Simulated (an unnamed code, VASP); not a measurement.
# CdF2: VASP beside the unnamed code

Aim: how closely do two programs agree when they are given the same cell, functional and k mesh? The cell is generated by rule, not measured, and may not be a known phase. The structure shown is the end of the unnamed-code relaxation below.

Program: the unnamed code. Level of theory: plane waves, with VASP 6.6.1 beside it; PBEsol. Results are calculated unless marked as measured.

## (1) Starting point

The structure is tetragonal, space group I4/mmm (No. 139). The conventional cell has a = 3.889 Å, b = 3.889 Å, c = 5.300 Å, α = 90.00°, β = 90.00°, γ = 90.00°. Nearest to F lie 4 Cd at 2.35 Å. Nearest to Cd lie 8 F at 2.35 Å. Farther neighbours and most contacts between anions are not listed.

As a file:

```cif
data_structure
_symmetry_space_group_name_H-M 'I4/mmm'
_symmetry_Int_Tables_number 139
_cell_length_a 3.8890
_cell_length_b 3.8890
_cell_length_c 5.2998
_cell_angle_alpha 90.000
_cell_angle_beta 90.000
_cell_angle_gamma 90.000
_cell_volume 80.16
loop_
_atom_site_label
_atom_site_type_symbol
_atom_site_symmetry_multiplicity
_atom_site_Wyckoff_symbol
_atom_site_fract_x
_atom_site_fract_y
_atom_site_fract_z
_atom_site_occupancy
F1 F 4 d 0.50000 0.00000 0.75000 1
Cd1 Cd 2 a 0.00000 0.00000 0.00000 1
```

## (2) the unnamed code: relaxation, PBEsol

The unnamed code runs on its default PAW (the set named soft_2) files.

This run makes the geometry at which the two programs are then compared.

The input, input.yaml:

```yaml
crystal:
  lattice:
    - [3.889, 0.0, 0.0]
    - [0.0, 3.889, 0.0]
    - [0.0, 0.0, 5.4830864192]
  atoms:
    - { symbol: F, position: [0.5, 0.0, 0.0] }
    - { symbol: F, position: [0.0, 0.5, 0.0] }
    - { symbol: Cd, position: [0.0, 0.0, 0.25] }
    - { symbol: F, position: [0.5, 0.0, 0.5] }
    - { symbol: F, position: [0.0, 0.5, 0.5] }
    - { symbol: Cd, position: [0.5, 0.5, 0.75] }
kpoints:
  mp_grid: { grid: [6, 6, 4] }
scf:
  occupations: { method: fixed }
  max_iter: 120
hamiltonian:
  xc: pbesol
output: {}
relax:
  f_tol: 0.01
  max_steps: 40
  cell: { fix: [a, b, angles] }
```

On the command line:

```bash
$ dft run input.yaml --threads 4 --pin off --max-ram 10240MiB --backend cpu --events-out ev --progress --plain --runs-dir out
```

Numbers of over 12 decimals in the logs are rounded to 6 here.

The program printed:

```text
Engine: dft, aarch64-unknown-linux-gnu
Pseudopotentials: kind: paw
Pseudopotential: F, paw, valence charge 7, recommended cutoff 420 eV (normal), F.paw
Pseudopotential: Cd, paw, valence charge 20, recommended cutoff 420 eV (normal), Cd.paw
Functional definition: PBEsol
  exchange = pbesol_x
  correlation = pbesol_c
Crystal: 6 atoms, lattice volume = 82.928 Å³
Basis set: ecut = 420 eV, 1659 PW (Γ), exchange–correlation on 54×54×80 points (8 copies of the dense FFT grid, shifted against one another)
Bands: 41, of which v1, the nominal top of the filled ones, is band 34 counted from 1 (33 counted from 0)
Symmetry: 32 space group operations
Space group: I4/mmm (ITA 139), of the structure as read, at distance tolerance 4.4e-5 Å
k-points: 30 of 144
Non-local potential: F, projectors of the file, l = 0: 2, l = 1: 2, l = 2: 1
Non-local potential: Cd, projectors of the file, l = 0: 3, l = 1: 2, l = 2: 2, l = 3: 1
PAW form: soft (Blöchl's): semilocal exchange-correlation on the pseudo side does not see the compensation charge
PAW frozen core: F, regenerated for the run's functional, and the local potential with it (the file was generated under x = pbe(κ = 0.804, μ = 0.219515), c = pbe(β = 0.066725))
PAW frozen core: Cd, regenerated for the run's functional, and the local potential with it (the file was generated under x = pbe(κ = 0.804, μ = 0.219515), c = pbe(β = 0.066725))
PAW one-centre angular grid: F, 110 points (default); XC on 64 Gauss nodes
PAW one-centre angular grid: Cd, 590 points (default); XC on 64 Gauss nodes
Initial density: superposition of atomic densities (neutral atoms: chi_scale 0, normalization atom), corrected by the library's trained network
Initial wavefunctions: pseudopotential atomic-orbital guess
Functional: x = pbesol(κ = 0.804, μ = 0.123457), c = pbesol(β = 0.046)
SCF iter   1: F=—  HF=-19571.676528 eV  |F-HF|=—  |Δ(HF+E_count)|=         —  Δρ=1.65e-2  dr2=1.47e-1  ethr=1.77e-3  ⟨swp⟩=4.0  Hψ=3815  notcnv=0  defer=147
preconditioner: auto → Resta (q_TF=auto, 2.640 Å⁻¹)  ε∞=4.6  [insulator: Δε(μ)=2.541 eV  Ē_g=15.420 eV  n_scr=28 (ndim 8)  ℏωp=29.4 eV  f_vac=0.146  ε∞_Penn≈4.6]
SCF iter   2: F=—  HF=-19571.635047 eV  |F-HF|=—  |Δ(HF+E_count)|=   4.15e-2  Δρ=2.88e-3  dr2=3.10e-3  ethr=2.16e-4  ⟨swp⟩=2.0  Hψ=2198  notcnv=0  defer=150
SCF iter   3: F=—  HF=-19571.634692 eV  |F-HF|=—  |Δ(HF+E_count)|=   3.55e-4  Δρ=1.17e-3  dr2=7.80e-4  ethr=4.55e-6  ⟨swp⟩=2.3  Hψ=1798  notcnv=0  defer=120
automatic band count: iteration 3 solves 40 bands in place of 41: the levels show a gap, and the empty bands left out lie too high to hold charge; the band table lists the bands solved (type scf.n_extra_bands for more)
SCF iter   4: F=—  HF=-19571.634754 eV  |F-HF|=—  |Δ(HF+E_count)|=   6.14e-5  Δρ=4.87e-4  dr2=1.66e-4  ethr=1.15e-6  ⟨swp⟩=1.0  Hψ=1151  notcnv=0  defer=68
SCF iter   5: F=—  HF=-19571.634775 eV  |F-HF|=—  |Δ(HF+E_count)|=   2.11e-5  Δρ=8.74e-5  dr2=9.73e-6  ethr=2.43e-7  ⟨swp⟩=2.0  Hψ=1453  notcnv=0  defer=55
SCF iter   6: F=—  HF=-19571.634718 eV  |F-HF|=—  |Δ(HF+E_count)|=   5.67e-5  Δρ=1.99e-5  dr2=4.07e-7  ethr=1.43e-8  ⟨swp⟩=2.0  Hψ=1765  notcnv=0  defer=83
SCF iter   7: F=-19571.634720 eV  HF=-19571.634720 eV  |F-HF|=5.04e-8  |Δ(HF+E_count)|=   1.48e-6  Δρ=4.95e-6  dr2=1.51e-8  ethr=1.47e-10  ⟨swp⟩=4.1  Hψ=4083  notcnv=0
SCF 1 converged in 7 iterations: F = -19571.634720 eV  dr2 = 1.51e-8
  greatest PAW one-centre occupation: 1.000 electrons in one spin orbital (limit 2), on the Cd atom at site 5 (counted from 0), in its partial waves of l = 1
relax step   1: F+E_penalty+E_count = -19571.63471972 eV  Δ(F+E_penalty+E_count) = +0.000e0 eV  max|allowed force component| = 1.735e-18 eV/Å  Δτ_max = 0.0000 Å  P = -5.687 GPa  Ω = 82.928 Å³  fix = [a, b, alpha, beta, gamma]  reactions: a -5.796, b -5.796 GPa  (7 SCF iters, dr2 threshold 1.00e-7 eV, accepted)
[...]
relax step   4: F+E_penalty+E_count = -19571.69134714 eV  Δ(F+E_penalty+E_count) = -1.640e-4 eV  max|allowed force component| = 6.650e-18 eV/Å  Δτ_max = 0.0000 Å  P = -2.708 GPa  Ω = 80.306 Å³  energy of the carried Pulay correction = +1.105e-2 eV  fix = [a, b, alpha, beta, gamma]  reactions: a -4.061, b -4.061 GPa  (4 SCF iters, dr2 threshold 1.64e-8 eV, accepted)
[...]
relax step   5: F+E_penalty+E_count = -19571.68341066 eV  Δ(F+E_penalty+E_count) = +7.936e-3 eV  max|allowed force component| = 5.782e-19 eV/Å  Δτ_max = 0.0000 Å  P = -2.911 GPa  Ω = 80.306 Å³  fix = [a, b, alpha, beta, gamma]  reactions: a -4.201, b -4.201 GPa  stress off target by 3.32e-1 GPa on what of the cell is left free  SCF on the basis re-selected at this cell (its energy is not comparable with the rows above)  (6 SCF iters)
[...]
relax step   6: F+E_penalty+E_count = -19571.68420668 eV  Δ(F+E_penalty+E_count) = -7.960e-4 eV  max|allowed force component| = 8.963e-18 eV/Å  Δτ_max = 0.0000 Å  P = -2.728 GPa  Ω = 80.156 Å³  energy of the carried Pulay correction = +6.437e-4 eV  fix = [a, b, alpha, beta, gamma]  reactions: a -4.094, b -4.094 GPa  (4 SCF iters, dr2 threshold 2.75e-7 eV, accepted)
[...]
relax step   7: F+E_penalty+E_count = -19571.68363105 eV  Δ(F+E_penalty+E_count) = +5.756e-4 eV  max|allowed force component| = 3.759e-18 eV/Å  Δτ_max = 0.0000 Å  P = -2.737 GPa  Ω = 80.156 Å³  fix = [a, b, alpha, beta, gamma]  reactions: a -4.097, b -4.097 GPa  stress off target by 1.56e-2 GPa on what of the cell is left free  SCF on the basis re-selected at this cell (its energy is not comparable with the rows above)  (6 SCF iters)
basis re-selected at this cell: Δ(F+E_penalty+E_count) = +5.756e-4 eV, ΔP = -0.009 GPa vs the last step (what re-selecting the basis moved, of the pressure what is left beyond the Pulay correction that the steps carried, after the strain that the cell walked since its last selection, with what the two solves' SCF thresholds leave and, on support functions, any second-order correction that the steps lacked; it is no m [...]
SCF converged after 6 iterations
Free energy (F): -19571.683631 eV
Harris-Foulkes:  -19571.683631 eV  (|F-HF|=8.00e-11)
Internal energy: -19571.683631 eV  (E = F + TS)
E sigma→0 (E₀):  -19571.683631 eV
Fermi energy:    5.980035 eV
--- Per-component energies (eV) ---
  E_band       = -991.705839
  E_kinetic    = 1831.649695
  E_local      = -8562.227077  (includes V_loc(G=0)·N_el)
  E_nonlocal   = 375.703702
  E_hartree    = 3779.389322
  E_xc         = -661.534799
  E_vxc        = -842.581736  (∫ρ·V_xc dr)
  E_paw        = -8808.759431  (= ΣΔE_a)
  E_vpaw       = -1353.037059  (= ΣTr[D̂ρ^β])
  E_aug_tail   = 0.008115  (compensation charges beyond the density's cutoff)
  E_ewald      = -7526.766848
  E_core_change = 0.853690  (= ΣΔE_core)
  E_smearing   = -0.000000  (= −TS)
  E_closure    = 0.000000  (closes the sum)
  Σ components = -19571.683631   (vs F -19571.683631, Δ=0.00e0)
--- Forces (eV/Å), atoms counted from 1 ---
  atom   1  F      0.00000000    -0.00000000     0.00000000
  atom   2  F     -0.00000000    -0.00000000     0.00000000
  atom   3  Cd     0.00000000    -0.00000000     0.00000000
  atom   4  F     -0.00000000    -0.00000000     0.00000000
  atom   5  F      0.00000000    -0.00000000     0.00000000
  atom   6  Cd     0.00000000    -0.00000000    -0.00000000
  max |Σ_I F_I| component: 1.91e-17 eV/Å
--- Stress (GPa, compression-positive) ---
       -4.097443       0.000000       0.000000
        0.000000      -4.097443       0.000000
        0.000000       0.000000      -0.015641
  P = ⅓ Tr σ = -2.7368 GPa (-27.368 kbar)
--- Relaxed structure (5 steps of the walk, 5 accepted, 2 SCFs on fresh bases) ---
  F+E_penalty+E_count = -19571.68363105 eV   max|allowed force component| = 3.759e-18 eV/Å   (the final SCF, on the basis selected at the relaxed cell)
  cell:  # Å, volume = 80.1563 Å³
    - [3.889, 0, 0.0]
    - [0, 3.889, 0.0]
    - [0.0, 0.0, 5.299828]
  atoms:
    - { symbol: F, position: [0.5, 0, 0] }
    - { symbol: F, position: [0, 0.5, 0] }
    - { symbol: Cd, position: [0, 0, 0.25] }
    - { symbol: F, position: [0.5, 0, 0.5] }
    - { symbol: F, position: [0, 0.5, 0.5] }
    - { symbol: Cd, position: [0.5, 0.5, 0.750000] }
```

The job ended after 7.8 s (4 threads of Arm Neoverse V1, shared host; peak memory 0.42 GiB).

(Part 1 of 2 ends here.)

[Lines on the potential files, build, host, timing and source positions are cut from VASP's logs without a mark.]

[Logs are printed without paths, hosts, clocks, repeated set-up lines and the standing remarks that a program may print on its own settings, such as how far it seeks lower states.]

[Hosts, paths, dates, database ids (printed as entryN), source tags and the programs' standing remarks are cut or masked in the printed files.]

[VASP runs that did not converge can be left out without a line of their own.]
